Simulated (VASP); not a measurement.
An input for Quantum ESPRESSO's pw.x (written as the equivalent of a VASP run, and not itself run):

```
&CONTROL
  calculation = 'relax'
  pseudo_dir = './pseudo'
  outdir = './out'
  tprnfor = .true.
  tstress = .true.
  nstep = 30
  forc_conv_thr = 0.00039
/
&SYSTEM
  ibrav = 0
  nat = 3
  ntyp = 2
  ecutwfc = 74
  occupations = 'smearing'
  smearing = 'gaussian'
  degauss = 0.003675
  input_dft = 'pbe'
/
&ELECTRONS
  conv_thr = 7.3e-09
  electron_maxstep = 100
/
&IONS
/
ATOMIC_SPECIES
  K 39.098 K.upf
  S 32.060 S.upf
CELL_PARAMETERS angstrom
     0.0000000    3.7856758    3.7856758
     3.7297298    0.0559459    3.7297298
     3.7297298    3.7297298    0.0559459
ATOMIC_POSITIONS crystal
  K    0.2500000  0.2500000  0.2500000
  K    0.7500000  0.7500000  0.7500000
  S    0.0000000  0.0000000  1.0000000
K_POINTS automatic
  6 6 6 0 0 0
```

Translate this input to VASP (INCAR, KPOINTS, POSCAR, choice of POTCAR).

Several could match; the one computed here: 
**KPOINTS**
```
Regular mesh
0
Gamma
6 6 6
```

**INCAR**
```
SYSTEM = K2S
PREC = Accurate
ENCUT = 480
EDIFF = 1E-7
NELM = 100
ALGO = Normal
LREAL = .FALSE.
LASPH = .TRUE.
ISMEAR = 0
SIGMA = 0.05
GGA = PE
LWAVE = .FALSE.
LCHARG = .FALSE.
ISIF = 2
IBRION = 2
NSW = 30
EDIFFG = -0.01
```

File POSCAR:
```
K2S
1
    0.0000000000     3.7856757701     3.7856757701
    3.7297298228     0.0559459473     3.7297298228
    3.7297298228     3.7297298228     0.0559459473
K S
2 1
Direct
  0.2500000000   0.2500000000   0.2500000000
  0.7500000000   0.7500000000   0.7500000000
  0.0000000000   0.0000000000   1.0000000000
```

POTCAR, in this order: K_sv S (PBE.64 set). Program: vasp_std.

Limits of the translation: the potentials are each code's own (VASP's PAW set, PseudoDojo norm-conserving files in pw.x), so ENCUT and ecutwfc are chosen apart and not converted; conv_thr bounds pw.x's estimated SCF error, while EDIFF bounds the energy change between steps; forc_conv_thr acts on force components and is met together with etot_conv_thr.

The compound is K2S in the antifluorite structure. This cell was strained or had an atom moved on purpose. Symmetry was kept, so distortions that lower it aren't found.
